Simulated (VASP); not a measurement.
VASP runs on SrO (space group Fm-3m) share one base input (PBE0 hybrid, plane waves, VASP's PBE PAW potentials (set 64)) and change the settings named in each case.

**POSCAR**
```
SrO
1
    0.0000000000     2.5582060000     2.5582060000
    2.5582060000     0.0000000000     2.5582060000
    2.5582060000     2.5582060000     0.0000000000
Sr O
1 1
Direct
  0.5000000000   0.5000000000   0.5000000000
  0.0000000000   0.0000000000   0.0000000000
```

**INCAR**
```
AEXX  =  0.25
ALGO  =  Normal
EDIFF  =  1E-6
ENCUT  =  400
GGA  =  PE
HFRCUT  =  -1
ISIF  =  2
ISMEAR  =  0
ISYM  =  3
LASPH  =  .TRUE.
LCHARG  =  .FALSE.
LHFCALC  =  .TRUE.
LMAXMIX  =  4
LREAL  =  .FALSE.
LWAVE  =  .FALSE.
NELM  =  100
PREC  =  Accurate
PRECFOCK  =  Fast
SIGMA  =  0.01
SYSTEM  =  SrO
```

**KPOINTS**
```
kpoints
0
gamma
8 8 8
0 0 0
```

POTCAR, in this order: Sr_sv O (PBE.64 set). Program: vasp_std.

| change | E(σ→0) (eV/atom) | pressure (GPa) |
|---|---|---|
| base run | -7.3869 | -0.08 |
| AEXX removed, HFRCUT removed, ISYM removed, LHFCALC removed, PRECFOCK removed | -6.0221 | 1.90 |
| HFRCUT removed, HFSCREEN = 0.2 | -7.1095 | -0.05 |
| KPOINTS 4×4×4 Γ-centred mesh | -7.3858 | -0.07 |
| KPOINTS 5×5×5 Γ-centred mesh | -7.3877 | -0.01 |
| KPOINTS 6×6×6 Γ-centred mesh | -7.3870 | -0.07 |
| ENCUT = 240 | -7.6425 | -51.02 |
| ENCUT = 360 | -7.4050 | … |
| EDIFF = 1E-03 | -7.3865 | -0.51 |

Task: Fill in the missing entry.

Result: 
- ENCUT = 360, pressure (GPa): -4.03

Energies of different potentials or functionals have different zeros. The pressures include Pulay stress from the finite cutoff, which still moves them by several GPa between 360 and 400 eV, so the base run's near-zero pressure doesn't show that the cell is at its PBE0 equilibrium. The shift at EDIFF = 1E-03 is leftover self-consistency error.

Left out are runs that ran out of time, are held back, or changed the cell or the kind of run, fixed moments of cells without a moment, rows past the twelfth, gaps on odd meshes, pressures of charged cells and columns that move by less than the noise.

The structure comes from a computed database's SrO entry; how it stands against other phases isn't given here. The cell was not relaxed at this level, its lattice was scaled by up to 2.5 %.
